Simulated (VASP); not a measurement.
Output of a VASP run:

OSZICAR:
```
       N       E                     dE             d eps       ncg     rms          rms(c)
DAV:   1     0.256591760997E+03    0.25659E+03   -0.21331E+04  1916   0.284E+03
DAV:   2    -0.910763362996E+02   -0.34767E+03   -0.33885E+03  1824   0.462E+02
DAV:   3    -0.126476795806E+03   -0.35400E+02   -0.33886E+02  2240   0.186E+02
DAV:   4    -0.127629581101E+03   -0.11528E+01   -0.11439E+01  2538   0.380E+01
DAV:   5    -0.127641098185E+03   -0.11517E-01   -0.11491E-01  2644   0.327E+00    0.172E+01
DAV:   6    -0.116353052893E+03    0.11288E+02   -0.43591E+01  2034   0.143E+02    0.848E+00
DAV:   7    -0.115053576879E+03    0.12995E+01   -0.11102E+01  2128   0.104E+02    0.569E+00
DAV:   8    -0.115030990715E+03    0.22586E-01   -0.60818E-01  2652   0.118E+01    0.369E+00
DAV:   9    -0.115001466124E+03    0.29525E-01   -0.51513E-01  2792   0.140E+01    0.149E+00
DAV:  10    -0.114987608416E+03    0.13858E-01   -0.20065E-01  2832   0.105E+01    0.359E-01
DAV:  11    -0.114990060412E+03   -0.24520E-02   -0.16482E-02  2354   0.136E+00    0.268E-01
DAV:  12    -0.114987350684E+03    0.27097E-02   -0.11623E-02  2586   0.244E+00    0.296E-01
DAV:  13    -0.114988354261E+03   -0.10036E-02   -0.22670E-03  2606   0.112E+00    0.684E-02
DAV:  14    -0.114988533154E+03   -0.17889E-03   -0.29344E-04  2724   0.203E-01    0.555E-03
DAV:  15    -0.114988492919E+03    0.40235E-04   -0.62349E-05  2360   0.111E-01    0.205E-02
DAV:  16    -0.114988500322E+03   -0.74029E-05   -0.16171E-05  2674   0.953E-02    0.497E-03
DAV:  17    -0.114988446376E+03    0.53945E-04   -0.42286E-06  2640   0.295E-02    0.302E-03
DAV:  18    -0.114988443771E+03    0.26055E-05   -0.34517E-07  1646   0.771E-03    0.102E-03
DAV:  19    -0.114988441499E+03    0.22724E-05   -0.28484E-08   984   0.284E-03    0.699E-04
DAV:  20    -0.114988442665E+03   -0.11668E-05   -0.23392E-08   976   0.349E-03    0.188E-04
DAV:  21    -0.114988442519E+03    0.14646E-06   -0.13023E-08   964   0.143E-03    0.779E-05
DAV:  22    -0.114988442466E+03    0.53145E-07   -0.38497E-09   958   0.122E-03
   1 F= -.11498844E+03 E0= -.11498844E+03  d E =0.000000E+00
       N       E                     dE             ncg
       N       E                     dE             ncg
```

File OUTCAR:
```
------------------------ aborting loop because EDIFF is reached ----------------------------------------
  FORCE on cell =-STRESS in cart. coord.  units (eV):
  Direction    XX          YY          ZZ          XY          YZ          ZX
  --------------------------------------------------------------------------------------
  Total       -0.1771892     -0.1771892     -0.1771892     -0.0000000     -0.0000000      0.0000000
  in kB       -5.5622839     -5.5622839     -5.5622839     -0.0000000     -0.0000000      0.0000000
  external PRESSURE =      -5.5622839 kB  Pullay stress =       0.0000000 kB
  volume of cell :       51.04
      direct lattice vectors                 reciprocal lattice vectors
     3.709353614  0.000000000  0.000000000     0.269588749  0.000000000  0.000000000
     0.000000000  3.709353614  0.000000000     0.000000000  0.269588749  0.000000000
     0.000000000  0.000000000  3.709353614     0.000000000  0.000000000  0.269588749
 POSITION                                       TOTAL-FORCE (eV/Angst)
 -----------------------------------------------------------------------------------
      0.00000      1.85468      1.85468         0.000000      0.000000      0.000000
      1.85468      0.00000      1.85468         0.000000      0.000000      0.000000
      1.85468      1.85468      0.00000         0.000000      0.000000      0.000000
      0.00000      0.00000      0.00000         0.000000      0.000000      0.000000
 -----------------------------------------------------------------------------------
    total drift:                                0.000000      0.000000      0.000000
  FREE ENERGIE OF THE ION-ELECTRON SYSTEM (eV)
  ---------------------------------------------------
  free  energy   TOTEN  =      -114.9884424657 eV

  energy  without entropy=     -114.9884424657  energy(sigma->0) =     -114.98844247

 total charge

# of ion       s       p       d       tot
------------------------------------------
    1        0.430   0.379   9.218  10.027
    2        0.430   0.379   9.218  10.027
    3        0.430   0.379   9.218  10.027
    4        0.686   0.486   8.634   9.807
--------------------------------------------------
tot          1.975   1.624  36.289  39.889

 Electric field gradients after diagonalization (V/A^2)
 (convention: |V_zz| > |V_xx| > |V_yy|)
----------------------------------------------------------------------
 ion       V_xx      V_yy      V_zz     asymmetry (V_yy - V_xx)/ V_zz
----------------------------------------------------------------------
   1     -10.182   -10.182    20.364       0.000
   2     -10.182   -10.182    20.364       0.000
   3     -10.182   -10.182    20.364       0.000
   4       0.000     0.000    -0.000       0.058
```
(Selected blocks of OUTCAR.)

**POSCAR**
```
Cu3Au
1
    3.7093536142     0.0000000000    -0.0000000000
   -0.0000000000     3.7093536142     0.0000000000
   -0.0000000000    -0.0000000000     3.7093536142
Cu Au
3 1
Direct
  0.0000000000   0.5000000000   0.5000000000
  0.5000000000   0.0000000000   0.5000000000
  0.5000000000   0.5000000000   0.0000000000
  0.0000000000   0.0000000000   0.0000000000
```

**Question.** Reconstruct the remaining input files.

**Answer.** This is not unique; one that fits is the input of the run itself, SCAN meta-GGA, plane waves, VASP's PBE PAW potentials (set 64).

File KPOINTS_OPT:
```
k-points along high-symmetry lines
10
Line-mode
Reciprocal
  0.000000   0.000000   0.000000 ! GAMMA
  0.000000   0.500000   0.000000 ! X

  0.000000   0.500000   0.000000 ! X
  0.500000   0.500000   0.000000 ! M

  0.500000   0.500000   0.000000 ! M
  0.000000   0.000000   0.000000 ! GAMMA

  0.000000   0.000000   0.000000 ! GAMMA
  0.500000   0.500000   0.500000 ! R

  0.500000   0.500000   0.500000 ! R
  0.000000   0.500000   0.000000 ! X

  0.500000   0.500000   0.500000 ! R
  0.500000   0.500000   0.000000 ! M
```

**KPOINTS**
```
Automatic mesh
0
Gamma
9 9 9
0 0 0
```

### INCAR
```
ALGO  =  Normal
EDIFF  =  1E-7
ENCUT  =  520
ISIF  =  2
ISMEAR  =  -5
LASPH  =  .True.
LCHARG  =  .False.
LEFG  =  .True.
LMAXMIX  =  6
LMIXTAU  =  .True.
LORBIT  =  11
LREAL  =  .False.
LWAVE  =  .False.
METAGGA  =  SCAN
NEDOS  =  601
NELM  =  100
PREC  =  Accurate
SYSTEM  =  Cu3Au
```

POTCAR, in this order: Cu Au (PBE.64 set). Program: vasp_std.

For a metal the tetrahedron method with Blöchl corrections gives inexact stress and forces.

The compound is Cu3Au in the L1_2 structure. It was relaxed first.
